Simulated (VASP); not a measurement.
These are HSE06 screened hybrid, VASP's PBE PAW potentials (set 64) (plane waves; VASP) values and carry that method's errors.

VASP input:

### INCAR
```
SYSTEM = B32N31
PREC = Normal; ENCUT = 400; LREAL = Auto
LASPH = .True.; ISYM = 0; NELECT = 249.0
EDIFF = 1E-5; NELM = 50; NELMIN = 4
ALGO = Normal
ISMEAR = 0; SIGMA = 0.05
GGA = PE; LHFCALC = .True.; AEXX = 0.25
HFSCREEN = 0.2; PRECFOCK = Fast
ISPIN = 2; MAGMOM = 63*0.0159; NUPDOWN = 1
ISIF = 0
LWAVE = .False.; LCHARG = .False.; LORBIT = 10
```

### POSCAR
```
B32N31
7.2488850
  0.9999999760   0.0000000000   0.0000000000
  0.0000000000   0.9999999760   0.0000000000
  0.0000000000   0.0000000000   0.9999999760
B N
32 31
Cartesian
  0.4981869080   0.9976926341   0.9974799934
  0.7492921049   0.2506901638   0.9988193948
  0.7493093615   0.9990625624   0.2504002407
  0.0001925806   0.9997651346   0.9994772847
  0.2481034908   0.2475907780   0.9975338965
  0.5011381706   0.4988275712   0.9989809090
  0.7524309391   0.7518684509   0.9974194397
  0.2481165512   0.9976923729   0.2474852793
  0.4804750205   0.2298020817   0.2298810657
  0.7700932996   0.5196309908   0.2296912919
  0.5010236603   0.9989851069   0.4987578352
  0.7695842851   0.2302206355   0.5191401892
  0.7523672666   0.9978399869   0.7514627783
  0.0023686981   0.5017264021   0.9974482893
  0.2502727538   0.7496462044   0.9995190266
  0.0007582400   0.2506643869   0.2504034862
  0.2496068141   0.4987264975   0.2505183769
  0.5011222923   0.7504505620   0.2504526868
  0.0021889198   0.9978720922   0.5014706601
  0.2496129705   0.2506243369   0.4986618571
  0.4807889256   0.5194795006   0.5192926477
  0.7494814497   0.7505469675   0.4986433398
  0.2501941808   0.9996906101   0.7495211887
  0.5011041104   0.2506143754   0.7503196709
  0.7494229473   0.4989215247   0.7502859438
  0.0023106615   0.7517974276   0.2474431019
  0.0009385868   0.4988568334   0.4986314160
  0.2482026051   0.7516942139   0.5016353923
  0.0021759535   0.2477178694   0.7514171727
  0.2483018779   0.5016748156   0.7515059742
  0.4982835456   0.7517559179   0.7515982973
  0.0003332366   0.7497369641   0.7494229450
  0.6251304670   0.1262515635   0.1259946094
  0.8737185215   0.3749227166   0.1259828032
  0.8734638538   0.1264083115   0.3745623637
  0.1244242064   0.1248613834   0.1246923486
  0.3767925087   0.3745282955   0.1262113141
  0.6253029549   0.6232500537   0.1260655743
  0.8751020913   0.8754437093   0.1246664510
  0.3767325328   0.1261097532   0.3745486760
  0.8737796699   0.6233080216   0.3743948162
  0.6251808537   0.1262738374   0.6230411518
  0.8735482834   0.3747011972   0.6229115117
  0.8750784177   0.1249836326   0.8751200800
  0.1259693357   0.6244790091   0.1247100484
  0.3754022910   0.8740637122   0.1247020093
  0.1252062032   0.3746582135   0.3745753294
  0.3769123954   0.6231588449   0.3746569388
  0.6252321373   0.8747845004   0.3746011859
  0.1258865419   0.1249384036   0.6243133765
  0.3769271368   0.3747754703   0.6230129803
  0.6254033741   0.6233403455   0.6230449428
  0.8751936924   0.8741729035   0.6243052640
  0.3753397372   0.1248359849   0.8738840214
  0.6252415816   0.3748074950   0.8746192538
  0.8752528267   0.6245966959   0.8738453983
  0.1252353267   0.8747584127   0.3745447252
  0.1246206865   0.6244874443   0.6243445816
  0.3753333852   0.8753094145   0.6244680532
  0.1252762083   0.3746601481   0.8744236185
  0.3754426856   0.6244876383   0.8752421952
  0.6253419452   0.8747899695   0.8744929316
  0.1252420823   0.8747020920   0.8745345196
```

File KPOINTS:
```
K-points
0
G
 1 1 1
```

POTCAR, in this order: B N (PBE.64 set). Program: vasp_gam. Read from the step before: WAVECAR.

Output

File OSZICAR:
```
       N       E                     dE             d eps       ncg     rms          rms(c)
DAV:   1    -0.651571656442E+03   -0.65157E+03   -0.75205E+00   642   0.825E+00    0.266E+00
DAV:   2    -0.651606900576E+03   -0.35244E-01   -0.12806E-01   726   0.906E-01    0.172E+00
DAV:   3    -0.651587752696E+03    0.19148E-01   -0.11819E-02   741   0.301E-01    0.976E-01
DAV:   4    -0.651582687396E+03    0.50653E-02   -0.67433E-03   744   0.202E-01    0.550E-01
DAV:   5    -0.651581426204E+03    0.12612E-02   -0.12681E-03   711   0.919E-02    0.309E-01
DAV:   6    -0.651581006414E+03    0.41979E-03   -0.26795E-04   720   0.475E-02    0.169E-01
DAV:   7    -0.651580881743E+03    0.12467E-03   -0.91001E-05   705   0.287E-02    0.897E-02
DAV:   8    -0.651580846204E+03    0.35539E-04   -0.20114E-05   477   0.145E-02    0.498E-02
DAV:   9    -0.651580835582E+03    0.10622E-04   -0.70544E-06   414   0.909E-03    0.270E-02
DAV:  10    -0.651580832676E+03    0.29062E-05   -0.17977E-06   402   0.443E-03
   1 F= -.65158083E+03 E0= -.65158083E+03  d E =-.863447E-14  mag=     1.0000
```

### OUTCAR
```
------------------------ aborting loop because EDIFF is reached ----------------------------------------
  volume of cell :      380.90
      direct lattice vectors                 reciprocal lattice vectors
     7.248884826  0.000000000  0.000000000     0.137952254  0.000000000  0.000000000
     0.000000000  7.248884826  0.000000000     0.000000000  0.137952254  0.000000000
     0.000000000  0.000000000  7.248884826     0.000000000  0.000000000  0.137952254
  FREE ENERGIE OF THE ION-ELECTRON SYSTEM (eV)
  ---------------------------------------------------
  free  energy   TOTEN  =      -651.5808326757 eV

  energy  without entropy=     -651.5808326757  energy(sigma->0) =     -651.58083268

  exchange ACFDT corr.  =         0.00000000  see jH, gK, PRB 81, 115126

 total charge

# of ion       s       p       d       tot
------------------------------------------
    1        0.670   1.317   0.000   1.987
    2        0.670   1.326   0.000   1.995
    3        0.670   1.326   0.000   1.995
    4        0.671   1.332   0.000   2.003
    5        0.670   1.317   0.000   1.986
    6        0.670   1.326   0.000   1.995
    7        0.670   1.317   0.000   1.987
    8        0.670   1.317   0.000   1.987
    9        0.721   1.302   0.000   2.024
   10        0.722   1.303   0.000   2.024
   11        0.670   1.326   0.000   1.996
   12        0.721   1.302   0.000   2.023
   13        0.670   1.317   0.000   1.987
   14        0.670   1.317   0.000   1.987
   15        0.670   1.332   0.000   2.002
   16        0.670   1.325   0.000   1.995
   17        0.670   1.325   0.000   1.995
   18        0.670   1.326   0.000   1.995
   19        0.670   1.317   0.000   1.987
   20        0.670   1.326   0.000   1.995
   21        0.721   1.301   0.000   2.022
   22        0.670   1.326   0.000   1.996
   23        0.670   1.332   0.000   2.002
   24        0.670   1.326   0.000   1.996
   25        0.670   1.326   0.000   1.996
   26        0.670   1.317   0.000   1.987
   27        0.670   1.325   0.000   1.995
   28        0.670   1.317   0.000   1.987
   29        0.670   1.317   0.000   1.987
   30        0.670   1.317   0.000   1.987
   31        0.670   1.317   0.000   1.986
   32        0.670   1.332   0.000   2.002
   33        1.230   2.709   0.000   3.938
   34        1.230   2.709   0.000   3.939
   35        1.230   2.708   0.000   3.938
   36        1.224   2.713   0.000   3.938
   37        1.230   2.708   0.000   3.938
   38        1.230   2.708   0.000   3.938
   39        1.224   2.714   0.000   3.938
   40        1.230   2.709   0.000   3.939
   41        1.230   2.709   0.000   3.938
   42        1.230   2.709   0.000   3.938
   43        1.230   2.708   0.000   3.938
   44        1.224   2.714   0.000   3.938
   45        1.224   2.713   0.000   3.938
   46        1.224   2.713   0.000   3.938
   47        1.226   2.724   0.000   3.950
   48        1.230   2.708   0.000   3.938
   49        1.226   2.724   0.000   3.950
   50        1.224   2.713   0.000   3.938
   51        1.230   2.708   0.000   3.938
   52        1.230   2.709   0.000   3.938
   53        1.224   2.714   0.000   3.938
   54        1.224   2.713   0.000   3.938
   55        1.226   2.724   0.000   3.950
   56        1.224   2.713   0.000   3.938
   57        1.230   2.710   0.000   3.939
   58        1.225   2.714   0.000   3.938
   59        1.224   2.714   0.000   3.938
   60        1.230   2.710   0.000   3.939
   61        1.224   2.713   0.000   3.938
   62        1.230   2.710   0.000   3.939
   63        1.224   2.709   0.000   3.933
--------------------------------------------------
tot         59.680 126.324   0.000 186.004

 magnetization (x)

# of ion       s       p       d       tot
------------------------------------------
    1        0.001   0.003   0.000   0.004
    2        0.001   0.001   0.000   0.002
    3        0.001   0.001   0.000   0.002
    4        0.001  -0.000   0.000   0.000
    5        0.001   0.003   0.000   0.004
    6        0.001   0.001   0.000   0.002
    7        0.001   0.003   0.000   0.004
    8        0.001   0.003   0.000   0.004
    9        0.006   0.068   0.000   0.074
   10        0.006   0.068   0.000   0.074
   11        0.001   0.001   0.000   0.002
   12        0.006   0.069   0.000   0.075
   13        0.001   0.003   0.000   0.004
   14        0.001   0.003   0.000   0.004
   15        0.001  -0.000   0.000   0.000
   16        0.001   0.001   0.000   0.002
   17        0.001   0.001   0.000   0.002
   18        0.001   0.001   0.000   0.002
   19        0.001   0.003   0.000   0.004
   20        0.001   0.001   0.000   0.002
   21        0.006   0.069   0.000   0.075
   22        0.001   0.001   0.000   0.002
...
```
(Selected blocks of OUTCAR.)

**OUTCAR**
```
 val. band max:        7.0065969394   @ k =   0.0000   0.0000   0.0000

 cond. band min:       8.7774517907   @ k =   0.0000   0.0000   0.0000


 Fermi energy:         7.3434832211

 spin component 1

 k-point     1 :       0.0000    0.0000    0.0000
  band No.  band energies     occupation
      1     -15.6834      1.00000
      2     -13.7272      1.00000
      3     -13.7264      1.00000
      4     -13.7242      1.00000
      5     -13.6484      1.00000
      6     -13.6481      1.00000
      7     -13.2618      1.00000
      8     -12.0049      1.00000
      9     -12.0033      1.00000
     10     -12.0019      1.00000
     11     -11.9017      1.00000
     12     -11.8985      1.00000
     13     -11.8980      1.00000
     14     -11.8557      1.00000
     15     -11.8544      1.00000
     16     -11.8533      1.00000
     17     -11.8440      1.00000
     18     -11.8434      1.00000
     19     -11.3300      1.00000
     20     -11.2881      1.00000
     21     -11.2866      1.00000
     22     -11.2864      1.00000
     23     -10.5404      1.00000
     24      -9.9346      1.00000
     25      -9.9339      1.00000
     26      -9.5676      1.00000
     27      -9.5651      1.00000
     28      -9.5647      1.00000
     29      -9.5484      1.00000
     30      -9.4960      1.00000
     31      -9.4959      1.00000
     32      -5.5746      1.00000
     33      -5.1055      1.00000
     34      -5.1052      1.00000
     35      -5.1048      1.00000
     36      -3.4075      1.00000
     37      -3.4069      1.00000
     38      -3.4065      1.00000
     39      -2.9160      1.00000
     40      -2.3535      1.00000
     41      -2.3526      1.00000
     42      -2.3513      1.00000
     43      -2.1059      1.00000
     44      -2.1048      1.00000
     45      -2.1040      1.00000
     46      -1.9251      1.00000
     47      -1.9241      1.00000
     48      -1.9228      1.00000
     49      -1.9182      1.00000
...
```

The cell is charged, with a uniform compensating background. The supercell is sampled at Γ alone, which is coarse: total energies, pressure and levels can be off, energies of defects by several tenths of an eV.

The cell is a supercell with a defect, built from BN (zinc blende): vac_N, charge +2. The cell's shape comes from a PBE relaxation.
